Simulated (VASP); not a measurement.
Method: PBE GGA, VASP's PBE PAW potentials (set 64) (plane waves; VASP).

The input files of a VASP run:

**POSCAR**
```
TlCl
1
    3.8932625248     0.0000000000    -0.0000000000
    0.0000000000     3.8932625248     0.0000000000
   -0.0000000000    -0.0000000000     3.8932625248
Tl Cl
1 1
Direct
  0.0000000000   0.0000000000   0.0000000000
  0.5000000000   0.5000000000   0.5000000000
```

File KPOINTS:
```
Automatic mesh
0
Gamma
9 9 9
0 0 0
```

**INCAR**
```
LWAVE = .False.
GGA = PE
LASPH = .True.   ! aspherical one-centre terms
LMAXMIX = 4   ! l cut-off of mixed one-centre charges
ENCUT = 400   ! plane-wave cut-off (eV)
NBANDS = 42
SYSTEM = TlCl
PREC = Accurate
CSHIFT = 0.1
EDIFF = 1E-7   ! SCF stop (eV)
NELM = 100   ! most electronic steps
LOPTICS = .True.
LCHARG = .False.
ALGO = Normal
SIGMA = 0.01   ! width (eV)
LREAL = .False.   ! projection in real space or not
NEDOS = 1001   ! DOS grid
ISMEAR = 0
```

POTCAR, in this order: Tl_d Cl (PBE.64 set). Program: vasp_std.

Output

OUTCAR:
```
 ion  position               nearest neighbor table
   1  0.000  0.000  0.000-   2 3.37   2 3.37   2 3.37   2 3.37   2 3.37   2 3.37   2 3.37   2 3.37
  LATTYP: Found a simple cubic cell.
 ALAT       =     3.8932625248
 Subroutine PRICEL returns:
 Original cell was already a primitive cell.
 Subroutine GETGRP returns: Found 48 space group operations
The static configuration has the point symmetry O_h .
The dynamic configuration has the point symmetry O_h .
 Subroutine INISYM returns: Found 48 space group operations
 Subroutine IBZKPT returns following result:
 Found     35 irreducible k-points:

 Following reciprocal coordinates:
            Coordinates               Weight
  0.000000  0.000000  0.000000      1.000000
  0.111111  0.000000  0.000000      6.000000
  0.222222  0.000000  0.000000      6.000000
  0.333333  0.000000  0.000000      6.000000
  0.444444  0.000000  0.000000      6.000000
  0.111111  0.111111  0.000000     12.000000
  0.222222  0.111111  0.000000     24.000000
  0.333333  0.111111  0.000000     24.000000
  0.444444  0.111111  0.000000     24.000000
  0.222222  0.222222  0.000000     12.000000
...
```

OSZICAR:
```
       N       E                     dE             d eps       ncg     rms          rms(c)
DAV:   1     0.122393377256E+03    0.12239E+03   -0.67778E+03  3012   0.335E+02
DAV:   2    -0.128951024397E+01   -0.12368E+03   -0.11573E+03  3540   0.132E+02
DAV:   3    -0.643358907942E+01   -0.51441E+01   -0.50998E+01  3598   0.236E+01
DAV:   4    -0.646306547281E+01   -0.29476E-01   -0.29470E-01  3412   0.191E+00
DAV:   5    -0.646343326476E+01   -0.36779E-03   -0.36777E-03  3578   0.206E-01    0.303E+00
DAV:   6    -0.604996768000E+01    0.41347E+00   -0.36025E-01  3450   0.175E+00    0.192E+00
DAV:   7    -0.601816972656E+01    0.31798E-01   -0.76227E-02  3600   0.679E-01    0.123E+00
DAV:   8    -0.601610166369E+01    0.20681E-02   -0.13634E-02  3458   0.366E-01    0.295E-01
DAV:   9    -0.601566497892E+01    0.43668E-03   -0.73298E-04  3456   0.694E-02    0.152E-01
DAV:  10    -0.601583212134E+01   -0.16714E-03   -0.26816E-04  3408   0.423E-02    0.454E-02
DAV:  11    -0.601583217766E+01   -0.56325E-07   -0.89786E-06  3752   0.840E-03    0.284E-02
DAV:  12    -0.601582988902E+01    0.22886E-05   -0.27686E-06  3412   0.416E-03    0.369E-03
DAV:  13    -0.601582993332E+01   -0.44296E-07   -0.43999E-07  3488   0.191E-03
   1 F= -.60158299E+01 E0= -.60158299E+01  d E =-.587330E-26
 imaginary and real dielectric function
```

**OUTCAR**
```
------------------------ aborting loop because EDIFF is reached ----------------------------------------
  FORCE on cell =-STRESS in cart. coord.  units (eV):
  Direction    XX          YY          ZZ          XY          YZ          ZX
  --------------------------------------------------------------------------------------
  Total        0.0069066      0.0069066      0.0069066      0.0000000     -0.0000000     -0.0000000
  in kB        0.1875137      0.1875137      0.1875137      0.0000000     -0.0000000     -0.0000000
  external PRESSURE =       0.1875137 kB  Pullay stress =       0.0000000 kB
  volume of cell :       59.01
      direct lattice vectors                 reciprocal lattice vectors
     3.893262525  0.000000000  0.000000000     0.256853987  0.000000000  0.000000000
     0.000000000  3.893262525  0.000000000     0.000000000  0.256853987  0.000000000
     0.000000000  0.000000000  3.893262525     0.000000000  0.000000000  0.256853987
  FREE ENERGIE OF THE ION-ELECTRON SYSTEM (eV)
  ---------------------------------------------------
  free  energy   TOTEN  =        -6.0158299333 eV

  energy  without entropy=       -6.0158299333  energy(sigma->0) =       -6.01582993

 plasma frequency squared (from intraband transitions) (eV^2)
  --------------------------------------------------------------------------------------
       0.000       0.000      -0.000
       0.000       0.000       0.000
      -0.000       0.000       0.000

 plasma frequency squared (from interband transitions, int dw w eps(2)(w)) (eV^2)
  --------------------------------------------------------------------------------------
     389.508       0.000      -0.000      -0.000       0.000       0.000
      -0.000       0.000     389.508       0.000       0.000      -0.000
       0.000      -0.000       0.000       0.000     389.508       0.000
```
(Selected blocks of OUTCAR.)

The dielectric response may not be converged in the k-mesh; for small gaps it tends to come out too large.

The compound is TlCl in the CsCl type structure. It was relaxed first.
